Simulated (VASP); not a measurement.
# A VASP study of Gd (Gadolinium) (LDA + U): structure first, properties next, part 2 of 12

What structure does Gd (Gadolinium) take at this level, and what are its properties? The start is a cell from a database of measured crystal structures.

VASP 6.6.1, plane waves and PAW; the level of theory is named at each step.

Still holding for the runs below: The k-mesh is coarse for a metal.

So far, moment of the cell, from the last line of the log (μB): step 2 (magnetic order: ferromagnetic) 15.5.

## Step 3: Magnetic order: antiferromagnetic within the cell

This step: LDA, DFT+U (Gd f 5 eV), spin-polarised from an antiferromagnetic start; plane waves and PAW (Gd) (VASP 6.6.1).

Next, a pattern with opposite moments.

The input, INCAR:

```
SYSTEM = Gd
PREC = Accurate
ENCUT = 450
EDIFF = 1E-06
NELM = 150
ISMEAR = 1
SIGMA = 0.2
LREAL = .FALSE.
ALGO = Normal
GGA = CA
NBANDS = 25
ISPIN = 2
MAGMOM = 7 -7
LDAU = .TRUE.
LDAUTYPE = 2
LDAUL = 3
LDAUU = 5
LDAUJ = 0
LDAUPRINT = 1
LASPH = .TRUE.
LMAXMIX = 6
AMIX = 0.2
BMIX = 1E-04
AMIX_MAG = 0.8
BMIX_MAG = 1E-04
LORBIT = 11
LWAVE = .FALSE.
LCHARG = .FALSE.
KPAR = 4
ISIF = 2
```

The input, POSCAR:

```
Gd
1.0
    3.6360000000      0.0000000000      0.0000000000
   -1.8180000000      3.1488683682      0.0000000000
    0.0000000000      0.0000000000      5.7826000000
Gd
2
Direct
    0.3333333333      0.6666666667      0.2500000000
    0.6666666667      0.3333333333      0.7500000000
```

The input, KPOINTS:

```
Automatic mesh
0
Gamma
7 7 4
0 0 0
```

PAW data sets: Gd (PBE family, release 64).

Run with:

```
$ mpirun -np 4 vasp_std
```

The log of the run:

```text
[banner, memory and clock lines left out]
running    4 mpi-ranks, on    1 nodes
 distrk:  each k-point on    1 cores,    4 groups
 distr:  one band on    1 cores,    1 groups

 POSCAR found type information on POSCAR Gd
 POSCAR found :  1 types and       2 ions
 [... a notice as in an earlier step ...]

 LDA part: xc-table for (Slater(with rela. corr.)+CA(PZ))
 , standard interpolation
 POSCAR, INCAR and KPOINTS ok, starting setup
 FFT: planning ... GRIDC
 FFT: planning ... GRID_SOFT
 FFT: planning ... GRID
 WAVECAR not read
 entering main loop
       N       E                     dE             d eps       ncg     rms          rms(c)
DAV:   1     0.258771288374E+03    0.25877E+03   -0.11177E+04  3152   0.605E+03
DAV:   2     0.446161640611E+02   -0.21416E+03   -0.20600E+03  3378   0.479E+02
DAV:   3    -0.402166509883E+01   -0.48638E+02   -0.47631E+02  4234   0.246E+02
DAV:   4    -0.114654836786E+02   -0.74438E+01   -0.73569E+01  4735   0.855E+01
DAV:   5    -0.129091916664E+02   -0.14437E+01   -0.14415E+01  4601   0.327E+01    0.516E+01
DAV:   6    -0.216982432747E+02   -0.87891E+01   -0.11103E+01  3996   0.105E+02    0.380E+01
DAV:   7    -0.224737080030E+02   -0.77546E+00   -0.34123E+00  4576   0.237E+01    0.420E+01
DAV:   8    -0.225321244722E+02   -0.58416E-01   -0.57314E-01  3942   0.469E+00    0.514E+01
DAV:   9    -0.225751437260E+02   -0.43019E-01   -0.27626E-01  4544   0.638E+00    0.374E+01
DAV:  10    -0.225878439317E+02   -0.12700E-01   -0.77942E-02  4296   0.193E+00    0.782E+00
DAV:  11    -0.225865052690E+02    0.13387E-02   -0.21002E-02  4392   0.176E+00    0.738E+00
DAV:  12    -0.225864062454E+02    0.99024E-04   -0.41771E-03  4198   0.524E-01    0.737E+00
DAV:  13    -0.225848880543E+02    0.15182E-02   -0.22681E-03  4519   0.751E-01    0.487E+00
DAV:  14    -0.225849499640E+02   -0.61910E-04   -0.48643E-03  4624   0.109E+00    0.775E-01
DAV:  15    -0.225849350727E+02    0.14891E-04   -0.70393E-04  3746   0.298E-01    0.559E-01
DAV:  16    -0.225849456283E+02   -0.10556E-04   -0.16370E-04  4496   0.161E-01    0.209E-01
DAV:  17    -0.225849225268E+02    0.23102E-04   -0.73260E-05  4202   0.100E-01    0.790E-02
DAV:  18    -0.225849239759E+02   -0.14491E-05   -0.19954E-05  4160   0.474E-02    0.130E-01
DAV:  19    -0.225849247481E+02   -0.77222E-06   -0.70801E-06  3263   0.228E-02
   1 F= -.22584925E+02 E0= -.22586389E+02  d E =0.439397E-02  mag=    -0.0000
```

Wall time 22 s (4 MPI ranks of Intel Xeon 6975P-C (Granite Rapids), shared host); peak memory 0.75 GiB.

Parts of OUTCAR (step 3):

```text
 Found     24 irreducible k-points:

   k-points           NKPTS =     24   k-points in BZ     NKDIM =     24   number of bands    NBANDS=     25

   NELECT =      36.0000    total number of electrons

atom =   1  type =  1  l = 3

 onsite density matrix

spin component  1

  0.9897 -0.0000  0.0000 -0.0000 -0.0000 -0.0000  0.0000
 -0.0000  0.9894 -0.0000 -0.0000  0.0000  0.0000  0.0000
  0.0000 -0.0000  0.9892 -0.0000 -0.0000 -0.0000  0.0000
 -0.0000 -0.0000 -0.0000  0.9892 -0.0000  0.0000  0.0000
 -0.0000  0.0000 -0.0000 -0.0000  0.9892  0.0000  0.0000
 -0.0000  0.0000 -0.0000  0.0000  0.0000  0.9894  0.0000
  0.0000  0.0000  0.0000  0.0000  0.0000  0.0000  0.9891

spin component  2

  0.0014  0.0000  0.0000 -0.0000  0.0000 -0.0000 -0.0000
  0.0000  0.0027 -0.0000  0.0000  0.0000 -0.0000 -0.0000
  0.0000 -0.0000  0.0010 -0.0000  0.0000 -0.0000 -0.0000
 -0.0000  0.0000 -0.0000  0.0051  0.0000  0.0000 -0.0000
  0.0000  0.0000  0.0000  0.0000  0.0010  0.0000  0.0000
 -0.0000 -0.0000 -0.0000  0.0000  0.0000  0.0027  0.0000
 -0.0000 -0.0000 -0.0000 -0.0000  0.0000  0.0000  0.0006

 occupancies and eigenvectors

  o =  0.0006  v =  0.0000  0.0000  0.0000  0.0000  0.0000  0.0000  0.0000 -0.0000 -0.0000 -0.0000  0.0000  0.0000  0.0000 -1.0000      0.0000  0.0000  0.0000  0.0000  0.0000  0.0000  0.0000  0.0000  0.0000  0.0000  0.0000  0.0000  0.0000  0.0000
  o =  0.0010  v =  0.0000  0.0000  0.0000  0.0000  0.0000  0.0000  0.0000 -0.0000 -0.0000  0.0000 -0.0000 -1.0000 -0.0000 -0.0000      0.0000  0.0000  0.0000  0.0000  0.0000  0.0000  0.0000  0.0000  0.0000  0.0000  0.0000  0.0000  0.0000  0.0000
  o =  0.0010  v =  0.0000  0.0000  0.0000  0.0000  0.0000  0.0000  0.0000  0.0000 -0.0000 -1.0000 -0.0000 -0.0000 -0.0000 -0.0000      0.0000  0.0000  0.0000  0.0000  0.0000  0.0000  0.0000  0.0000  0.0000  0.0000  0.0000  0.0000  0.0000  0.0000
  o =  0.0014  v =  0.0000  0.0000  0.0000  0.0000  0.0000  0.0000  0.0000  1.0000 -0.0000  0.0000  0.0000  0.0000  0.0000 -0.0000      0.0000  0.0000  0.0000  0.0000  0.0000  0.0000  0.0000  0.0000  0.0000  0.0000  0.0000  0.0000  0.0000  0.0000
  o =  0.0027  v =  0.0000  0.0000  0.0000  0.0000  0.0000  0.0000  0.0000  0.0000 -0.0079  0.0000  0.0000 -0.0000 -1.0000 -0.0000      0.0000  0.0000  0.0000  0.0000  0.0000  0.0000  0.0000  0.0000  0.0000  0.0000  0.0000  0.0000  0.0000  0.0000
  o =  0.0027  v =  0.0000  0.0000  0.0000  0.0000  0.0000  0.0000  0.0000 -0.0000 -1.0000  0.0000 -0.0000  0.0000  0.0079  0.0000      0.0000  0.0000  0.0000  0.0000  0.0000  0.0000  0.0000  0.0000  0.0000  0.0000  0.0000  0.0000  0.0000  0.0000
  o =  0.0051  v =  0.0000  0.0000  0.0000  0.0000  0.0000  0.0000  0.0000  0.0000 -0.0000  0.0000 -1.0000 -0.0000 -0.0000 -0.0000      0.0000  0.0000  0.0000  0.0000  0.0000  0.0000  0.0000  0.0000  0.0000  0.0000  0.0000  0.0000  0.0000  0.0000
  o =  0.9891  v =  0.0000 -0.0000  0.0000  0.0000  0.0000 -0.0000 -1.0000  0.0000  0.0000  0.0000  0.0000  0.0000  0.0000  0.0000      0.0000  0.0000  0.0000  0.0000  0.0000  0.0000  0.0000  0.0000  0.0000  0.0000  0.0000  0.0000  0.0000  0.0000
  o =  0.9892  v = -0.0000  0.0000  0.0000  0.0000  1.0000 -0.0000  0.0000  0.0000  0.0000  0.0000  0.0000  0.0000  0.0000  0.0000      0.0000  0.0000  0.0000  0.0000  0.0000  0.0000  0.0000  0.0000  0.0000  0.0000  0.0000  0.0000  0.0000  0.0000
  o =  0.9892  v = -0.0000 -0.0000  1.0000  0.0000 -0.0000  0.0000  0.0000  0.0000  0.0000  0.0000  0.0000  0.0000  0.0000  0.0000      0.0000  0.0000  0.0000  0.0000  0.0000  0.0000  0.0000  0.0000  0.0000  0.0000  0.0000  0.0000  0.0000  0.0000
  o =  0.9892  v = -0.0000 -0.0000  0.0000 -1.0000  0.0000  0.0000 -0.0000  0.0000  0.0000  0.0000  0.0000  0.0000  0.0000  0.0000      0.0000  0.0000  0.0000  0.0000  0.0000  0.0000  0.0000  0.0000  0.0000  0.0000  0.0000  0.0000  0.0000  0.0000
  o =  0.9894  v = -0.0000 -0.9730 -0.0000 -0.0000  0.0000 -0.2306  0.0000  0.0000  0.0000  0.0000  0.0000  0.0000  0.0000  0.0000      0.0000  0.0000  0.0000  0.0000  0.0000  0.0000  0.0000  0.0000  0.0000  0.0000  0.0000  0.0000  0.0000  0.0000
  o =  0.9894  v =  0.0000 -0.2306 -0.0000  0.0000  0.0000  0.9730 -0.0000  0.0000  0.0000  0.0000  0.0000  0.0000  0.0000  0.0000      0.0000  0.0000  0.0000  0.0000  0.0000  0.0000  0.0000  0.0000  0.0000  0.0000  0.0000  0.0000  0.0000  0.0000
  o =  0.9897  v =  1.0000 -0.0000  0.0000 -0.0000 -0.0000 -0.0000  0.0000  0.0000  0.0000  0.0000  0.0000  0.0000  0.0000  0.0000      0.0000  0.0000  0.0000  0.0000  0.0000  0.0000  0.0000  0.0000  0.0000  0.0000  0.0000  0.0000  0.0000  0.0000

atom =   2  type =  1  l = 3

 onsite density matrix

spin component  1

  0.0014  0.0000  0.0000  0.0000 -0.0000  0.0000  0.0000
  0.0000  0.0027 -0.0000  0.0000  0.0000 -0.0000  0.0000
  0.0000 -0.0000  0.0010 -0.0000  0.0000  0.0000  0.0000
  0.0000  0.0000 -0.0000  0.0051 -0.0000  0.0000  0.0000
 -0.0000  0.0000  0.0000 -0.0000  0.0010  0.0000  0.0000
  0.0000 -0.0000  0.0000  0.0000  0.0000  0.0027  0.0000
  0.0000  0.0000  0.0000  0.0000  0.0000  0.0000  0.0006

spin component  2

  0.9897  0.0000  0.0000  0.0000 -0.0000 -0.0000 -0.0000
  0.0000  0.9894  0.0000 -0.0000  0.0000  0.0000 -0.0000
  0.0000  0.0000  0.9892 -0.0000 -0.0000  0.0000  0.0000
  0.0000 -0.0000 -0.0000  0.9892  0.0000  0.0000 -0.0000
[...]
o =  0.0010  v =  0.0000 -0.0000 -1.0000 -0.0000 -0.0000  0.0000 -0.0000  0.0000  0.0000  0.0000  0.0000  0.0000  0.0000  0.0000      0.0000  0.0000  0.0000  0.0000  0.0000  0.0000  0.0000  0.0000  0.0000  0.0000  0.0000  0.0000  0.0000  0.0000
  o =  0.0014  v =  1.0000 -0.0000  0.0000 -0.0000 -0.0000 -0.0000  0.0000  0.0000  0.0000  0.0000  0.0000  0.0000  0.0000  0.0000      0.0000  0.0000  0.0000  0.0000  0.0000  0.0000  0.0000  0.0000  0.0000  0.0000  0.0000  0.0000  0.0000  0.0000
  o =  0.0027  v =  0.0000  0.9997  0.0000 -0.0000  0.0000  0.0246  0.0000  0.0000  0.0000  0.0000  0.0000  0.0000  0.0000  0.0000      0.0000  0.0000  0.0000  0.0000  0.0000  0.0000  0.0000  0.0000  0.0000  0.0000  0.0000  0.0000  0.0000  0.0000
  o =  0.0027  v = -0.0000  0.0246 -0.0000  0.0000  0.0000 -0.9997 -0.0000  0.0000  0.0000  0.0000  0.0000  0.0000  0.0000  0.0000      0.0000  0.0000  0.0000  0.0000  0.0000  0.0000  0.0000  0.0000  0.0000  0.0000  0.0000  0.0000  0.0000  0.0000
  o =  0.0051  v =  0.0000  0.0000 -0.0000  1.0000 -0.0000  0.0000 -0.0000  0.0000  0.0000  0.0000  0.0000  0.0000  0.0000  0.0000      0.0000  0.0000  0.0000  0.0000  0.0000  0.0000  0.0000  0.0000  0.0000  0.0000  0.0000  0.0000  0.0000  0.0000
  o =  0.9891  v =  0.0000  0.0000  0.0000  0.0000  0.0000  0.0000  0.0000  0.0000  0.0000  0.0000 -0.0000 -0.0000 -0.0000  1.0000      0.0000  0.0000  0.0000  0.0000  0.0000  0.0000  0.0000  0.0000  0.0000  0.0000  0.0000  0.0000  0.0000  0.0000
  o =  0.9892  v =  0.0000  0.0000  0.0000  0.0000  0.0000  0.0000  0.0000  0.0000 -0.0000 -0.0000 -0.0000 -1.0000 -0.0000 -0.0000      0.0000  0.0000  0.0000  0.0000  0.0000  0.0000  0.0000  0.0000  0.0000  0.0000  0.0000  0.0000  0.0000  0.0000
  o =  0.9892  v =  0.0000  0.0000  0.0000  0.0000  0.0000  0.0000  0.0000 -0.0000 -0.0000  1.0000  0.0000 -0.0000 -0.0000 -0.0000      0.0000  0.0000  0.0000  0.0000  0.0000  0.0000  0.0000  0.0000  0.0000  0.0000  0.0000  0.0000  0.0000  0.0000
  o =  0.9892  v =  0.0000  0.0000  0.0000  0.0000  0.0000  0.0000  0.0000  0.0000  0.0000  0.0000 -1.0000  0.0000  0.0000 -0.0000      0.0000  0.0000  0.0000  0.0000  0.0000  0.0000  0.0000  0.0000  0.0000  0.0000  0.0000  0.0000  0.0000  0.0000
  o =  0.9894  v =  0.0000  0.0000  0.0000  0.0000  0.0000  0.0000  0.0000  0.0000 -0.0251 -0.0000  0.0000 -0.0000  0.9997  0.0000      0.0000  0.0000  0.0000  0.0000  0.0000  0.0000  0.0000  0.0000  0.0000  0.0000  0.0000  0.0000  0.0000  0.0000
  o =  0.9894  v =  0.0000  0.0000  0.0000  0.0000  0.0000  0.0000  0.0000  0.0000 -0.9997 -0.0000 -0.0000  0.0000 -0.0251  0.0000      0.0000  0.0000  0.0000  0.0000  0.0000  0.0000  0.0000  0.0000  0.0000  0.0000  0.0000  0.0000  0.0000  0.0000
  o =  0.9897  v =  0.0000  0.0000  0.0000  0.0000  0.0000  0.0000  0.0000  1.0000  0.0000  0.0000  0.0000 -0.0000 -0.0000 -0.0000      0.0000  0.0000  0.0000  0.0000  0.0000  0.0000  0.0000  0.0000  0.0000  0.0000  0.0000  0.0000  0.0000  0.0000

 E-fermi :   2.7168

 spin component 1
 k-point     1 :       0.0000    0.0000    0.0000
  band No.  band energies     occupation
    ...
     13      -4.7089      1.00000
     14      -4.7089      1.00000
     15      -4.6730      1.00000
     16      -1.9528      1.00000
     17       0.6601      1.00000
     18       4.1114     -0.00000
     19       4.1114     -0.00000
     20       4.1823     -0.00000
     21       4.5213     -0.00000
     22       4.8941     -0.00000
    ...

 k-point     2 :       0.1429   -0.0000    0.0000
  band No.  band energies     occupation
    ...
     13      -4.7178      1.00000
     14      -4.7112      1.00000
     15      -4.6877      1.00000
     16      -1.4726      1.00000
     17       1.1120      1.00000
     18       3.4597     -0.00000
     19       3.5591     -0.00000
     20       4.4065     -0.00000
     21       4.5146     -0.00000
     22       4.7121     -0.00000
    ...

 k-point     3 :       0.2857    0.0000    0.0000
  band No.  band energies     occupation
    ...
     14      -4.7154      1.00000
     15      -4.7036      1.00000
     16      -0.2879      1.00000
     17       1.7163      1.00000
     18       2.4833      1.03492
     19       2.9611     -0.03546
     20       4.0891     -0.00000
     21       4.4241     -0.00000
     22       4.4634     -0.00000
     23       5.0328     -0.00000
    ...

 k-point     4 :       0.4286   -0.0000    0.0000
  band No.  band energies     occupation
    ...
     14      -4.7060      1.00000
     15      -4.7047      1.00000
     16       0.7544      1.00000
     17       1.4770      1.00000
     18       1.8145      1.00000
     19       3.0538     -0.01920
     20       4.1534     -0.00000
     21       4.2243     -0.00000
     22       4.7104     -0.00000
     23       5.0124     -0.00000
    ...

  Total       -1.8531748     -1.8531748     -1.4870588      0.0000000      0.0000000      0.0000000
  in kB      -44.8461778    -44.8461778    -35.9863002      0.0000000      0.0000000      0.0000000
  external PRESSURE =     -41.8928853 kB  Pullay stress =       0.0000000 kB

 POSITION                                       TOTAL-FORCE (eV/Angst)
 -----------------------------------------------------------------------------------
     -0.00000      2.09925      1.44565        -0.000000     -0.000000      0.000000
      1.81800      1.04962      4.33695         0.000000      0.000000      0.000000
 -----------------------------------------------------------------------------------
    total drift:                                0.000000     -0.000000      0.000000

  FREE ENERGIE OF THE ION-ELECTRON SYSTEM (eV)
  ---------------------------------------------------
  free  energy   TOTEN  =       -22.5849247481 eV

  energy  without entropy=      -22.5893187222  energy(sigma->0) =      -22.58638941

 total charge
# of ion       s       p       d       f       tot
--------------------------------------------------
    1        2.074   5.528   0.617   6.934  15.154
    2        2.074   5.528   0.617   6.934  15.154
--------------------------------------------------
tot          4.148  11.057   1.235  13.868  30.308

 magnetization (x)
# of ion       s       p       d       f       tot
--------------------------------------------------
    1        0.010  -0.053   0.186   6.906   7.049
    2       -0.010   0.053  -0.186  -6.906  -7.049
--------------------------------------------------
tot          0.000   0.000   0.000   0.000   0.000

[... 8 parts as in an earlier step ...]

[... 7 further parts left out ...]
```

At this level the cell is under a tension of 4.2 GPa, so at these settings it is away from equilibrium.

Numbers from this step:

```
SCF cycles              : 19
bands                   : 25
free energy (TOTEN)     : -22.58 eV
energy at zero smearing : -22.59 eV
Fermi energy            : 2.717 eV
pressure                : -4.189 GPa
```

Spin moment in the PAW sphere by atom:

```
atom  spin moment in the PAW sphere (μB)
 Gd1                                7.05
 Gd2                               -7.05
```

The energy lies +27.6 meV an atom from the first pattern. The run ends antiferromagnetic with a largest moment of 7.05 μB, and the mesh shows no gap.

[end of part 2 of 12]

[Lines on the potential files, build, host, timing and source positions are cut from VASP's logs without a mark.]

[Logs are printed without paths, hosts, clocks, repeated set-up lines and the standing remarks that a program may print on its own settings, such as how far it seeks lower states.]

[Hosts, paths, dates, database ids (printed as entryN), source tags and the programs' standing remarks are cut or masked in the printed files.]

[A measured line is paired with the nearest computed mode of its activity, which favours agreement.]

[In band tables of VASP the shares of atoms and orbitals are scaled to a sum of 1 inside the atoms' spheres.]
